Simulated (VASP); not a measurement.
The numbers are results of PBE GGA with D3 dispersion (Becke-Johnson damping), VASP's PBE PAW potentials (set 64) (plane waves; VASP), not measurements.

The input files of a VASP run:

KPOINTS:
```
Automatic mesh
0
Gamma
10 10 10
0 0 0
```

### POSCAR
```
InAs
1.0
  0.0000000000   3.0262057919   3.0262057919
  3.0262057919   0.0000000000   3.0262057919
  3.0262057919   3.0262057919   0.0000000000
In As
1 1
Cartesian
  0.0000000000   0.0000000000   0.0000000000
  1.5131028959   1.5131028959   1.5131028959
```

### INCAR
```
! general
SYSTEM =InAs
PREC   =Accurate
ENCUT  =520
LREAL  =.False.
LASPH  =.True.

! electronic loop
EDIFF  =1E-7
NELM   =100
ALGO   =Normal
LMAXMIX=4

! smearing
ISMEAR =1
SIGMA  =0.1

! functional
GGA    =PE
IVDW   =12

! ions
ISIF   =2

! output
LWAVE  =.False.
LCHARG =.False.
```

POTCAR, in this order: In_d As (PBE.64 set). Program: vasp_std.

Output

**OUTCAR**
```
 ion  position               nearest neighbor table
   1  0.000  0.000  0.000-   2 2.62   2 2.62   2 2.62   2 2.62
   2  0.250  0.250  0.250-   1 2.62   1 2.62   1 2.62   1 2.62
  LATTYP: Found a face centered cubic cell.
 ALAT       =     6.0524115838
 Subroutine PRICEL returns:
 Original cell was already a primitive cell.
 Subroutine GETGRP returns: Found 24 space group operations
The static configuration has the point symmetry T_d .
The dynamic configuration has the point symmetry T_d .
 Subroutine INISYM returns: Found 24 space group operations
 Subroutine IBZKPT returns following result:
 Found     47 irreducible k-points:

 Following reciprocal coordinates:
            Coordinates               Weight
  0.000000  0.000000  0.000000      1.000000
  0.100000  0.000000  0.000000      8.000000
  0.200000  0.000000  0.000000      8.000000
  0.300000  0.000000  0.000000      8.000000
  0.400000  0.000000  0.000000      8.000000
  0.500000  0.000000  0.000000      4.000000
  0.100000  0.100000  0.000000      6.000000
  0.200000  0.100000  0.000000     24.000000
  0.300000  0.100000  0.000000     24.000000
  0.400000  0.100000  0.000000     24.000000
  0.500000  0.100000  0.000000     24.000000
 -0.400000  0.100000  0.000000     24.000000
 -0.300000  0.100000  0.000000     24.000000
 -0.200000  0.100000  0.000000     24.000000
 -0.100000  0.100000  0.000000     12.000000
  0.200000  0.200000  0.000000      6.000000
  0.300000  0.200000  0.000000     24.000000
  0.400000  0.200000  0.000000     24.000000
  0.500000  0.200000  0.000000     24.000000
 -0.400000  0.200000  0.000000     24.000000
 -0.300000  0.200000  0.000000     24.000000
 -0.200000  0.200000  0.000000     12.000000
  0.300000  0.300000  0.000000      6.000000
  0.400000  0.300000  0.000000     24.000000
  0.500000  0.300000  0.000000     24.000000
 -0.400000  0.300000  0.000000     24.000000
 -0.300000  0.300000  0.000000     12.000000
  0.400000  0.400000  0.000000      6.000000
  0.500000  0.400000  0.000000     24.000000
 -0.400000  0.400000  0.000000     12.000000
  0.500000  0.500000  0.000000      3.000000
  0.300000  0.200000  0.100000     24.000000
  0.400000  0.200000  0.100000     48.000000
  0.500000  0.200000  0.100000     48.000000
 -0.400000  0.200000  0.100000     24.000000
  0.400000  0.300000  0.100000     24.000000
  0.500000  0.300000  0.100000     48.000000
 -0.400000  0.300000  0.100000     48.000000
 -0.300000  0.300000  0.100000     48.000000
 -0.200000  0.300000  0.100000     24.000000
   k-points           NKPTS =     47   k-points in BZ     NKDIM =     47   number of bands    NBANDS=     13
   number of dos      NEDOS =    301   number of ions     NIONS =      2
   total plane-waves  NPLWV =  32768
   dimension x,y,z NGX =    32 NGY =   32 NGZ =   32
   dimension x,y,z NGXF=    64 NGYF=   64 NGZF=   64
   ions per type =               1   1
   PREC   = accura    normal or accurate (medium, high low for compatibility)
   ISTART =      0    job   : 0-new  1-cont  2-samecut
   ICHARG =      2    charge: 1-file 2-atom 10-const
   ISPIN  =      1    spin polarized calculation?
   LNONCOLLINEAR =      F non collinear calculations
   LSORBIT =      F    spin-orbit coupling
   INIWAV =      1    electr: 0-lowe 1-rand  2-diag
   ENCUT  =  520.0 eV  38.22 Ry    6.18 a.u.   7.96  7.96  7.96*2*pi/ulx,y,z
   NELM   =    100;   NELMIN=  2; NELMDL= -5     # of ELM steps
   EDIFF  = 0.1E-06   stopping-criterion for ELM
   LREAL  =      F    real-space projection
   NLSPLINE    = F    spline interpolate recip. space projectors
   LMAXMIX     =    4 max onsite mixed and CHGCAR
...
```

**OSZICAR**
```
       N       E                     dE             d eps       ncg     rms          rms(c)
DAV:   1     0.117078120291E+03    0.11708E+03   -0.86618E+03  1232   0.149E+03
DAV:   2     0.735330522592E+00   -0.11634E+03   -0.11306E+03  1272   0.339E+02
DAV:   3    -0.771671654004E+01   -0.84520E+01   -0.83879E+01  1595   0.946E+01
DAV:   4    -0.794164407358E+01   -0.22493E+00   -0.22484E+00  1431   0.170E+01
DAV:   5    -0.795096491568E+01   -0.93208E-02   -0.93206E-02  1779   0.306E+00    0.454E+00
DAV:   6    -0.769817415915E+01    0.25279E+00   -0.45255E-01  1834   0.127E+01    0.255E+00
DAV:   7    -0.767404252688E+01    0.24132E-01   -0.14348E-01  1710   0.372E+00    0.717E-01
DAV:   8    -0.767492300508E+01   -0.88048E-03   -0.13874E-02  1474   0.172E+00    0.218E-01
DAV:   9    -0.767557701287E+01   -0.65401E-03   -0.12787E-03  1462   0.430E-01    0.125E-01
DAV:  10    -0.767570136584E+01   -0.12435E-03   -0.19396E-04  1712   0.202E-01    0.834E-02
DAV:  11    -0.767574001455E+01   -0.38649E-04   -0.15687E-04  1297   0.151E-01    0.758E-02
DAV:  12    -0.767574331486E+01   -0.33003E-05   -0.14423E-05  1282   0.318E-02    0.154E-02
DAV:  13    -0.767574358389E+01   -0.26902E-06   -0.24576E-06  1502   0.111E-02    0.834E-03
DAV:  14    -0.767574367889E+01   -0.95008E-07   -0.19364E-07  1292   0.406E-03
   1 F= -.83201157E+01 E0= -.83202045E+01  d E =0.266220E-03
```

OUTCAR:
```
------------------------ aborting loop because EDIFF is reached ----------------------------------------
 Edisp (eV)   -0.64437
  FORCE on cell =-STRESS in cart. coord.  units (eV):
  Direction    XX          YY          ZZ          XY          YZ          ZX
  --------------------------------------------------------------------------------------
  Total       0.60199     0.60199     0.60199    -0.00000     0.00000     0.00000
  in kB      17.40102    17.40102    17.40102    -0.00000     0.00000     0.00000
  external pressure =       17.40 kB  Pullay stress =        0.00 kB
  volume of cell :       55.43
      direct lattice vectors                 reciprocal lattice vectors
     0.000000000  3.026205792  3.026205792    -0.165223397  0.165223397  0.165223397
     3.026205792  0.000000000  3.026205792     0.165223397 -0.165223397  0.165223397
     3.026205792  3.026205792  0.000000000     0.165223397  0.165223397 -0.165223397
  FREE ENERGIE OF THE ION-ELECTRON SYSTEM (eV)
  ---------------------------------------------------
  free  energy   TOTEN  =        -8.3201157189 eV

  energy  without entropy=       -8.3203819393  energy(sigma->0) =       -8.32020446
```
(Selected blocks of OUTCAR.)

File OUTCAR:
```
 val. band max:        4.3523278782   @ k =   0.1000   0.0000   0.0000

 cond. band min:       4.4800650111   @ k =   0.0000   0.0000   0.0000


 Fermi energy:         4.4622941670

 k-point     1 :       0.0000    0.0000    0.0000
  band No.  band energies     occupation
      1      -9.9054      2.00000
      2      -9.9054      2.00000
      3      -9.9054      2.00000
      4      -9.7806      2.00000
      5      -9.7806      2.00000
      6      -7.3638      2.00000
      7       4.2713      2.02113
      8       4.4801      0.70442
      9       4.4801      0.70442
     10       4.4801      0.70442
     11       8.3871      0.00000
     12       8.3871      0.00000
     13       8.3871      0.00000

 k-point     2 :       0.1000    0.0000    0.0000
  band No.  band energies     occupation
      1      -9.9184      2.00000
      2      -9.9016      2.00000
      3      -9.9016      2.00000
      4      -9.7807      2.00000
      5      -9.7807      2.00000
      6      -7.2602      2.00000
      7       2.9654      2.00000
      8       4.3523      2.06524
      9       4.3523      2.06524
     10       5.4216     -0.00000
     11       8.4518      0.00000
     12       8.5754      0.00000
     13       8.5754      0.00000

 k-point     3 :       0.2000    0.0000    0.0000
  band No.  band energies     occupation
      1      -9.9508      2.00000
      2      -9.8923      2.00000
      3      -9.8923      2.00000
      4      -9.7803      2.00000
      5      -9.7803      2.00000
      6      -6.9661      2.00000
      7       1.4908      2.00000
      8       4.0650      2.00000
      9       4.0650      2.00000
     10       5.7543     -0.00000
     11       8.9535      0.00000
     12       8.9535      0.00000
     13       9.0856      0.00000

 k-point     4 :       0.3000    0.0000    0.0000
  band No.  band energies     occupation
      1      -9.9882      2.00000
      2      -9.8824      2.00000
      3      -9.8824      2.00000
...
```

Unless said otherwise, spin-orbit coupling is left out, though it shifts the bands of the heavy elements here.

The compound is InAs in the zinc blende structure. This cell is one point of a volume scan, at 0.97 of the reference volume.

The run has no band gap, though the printed band edges seem to leave one. At Γ the s-like level (band 7), which should be the conduction band's edge, lies below the threefold p-like level (bands 8 to 10). That level is only partly filled, and valence and conduction bands touch there. The apparent gap comes from the spacing of the k-mesh. Real InAs is a semiconductor with a small direct gap, which PBE loses here.
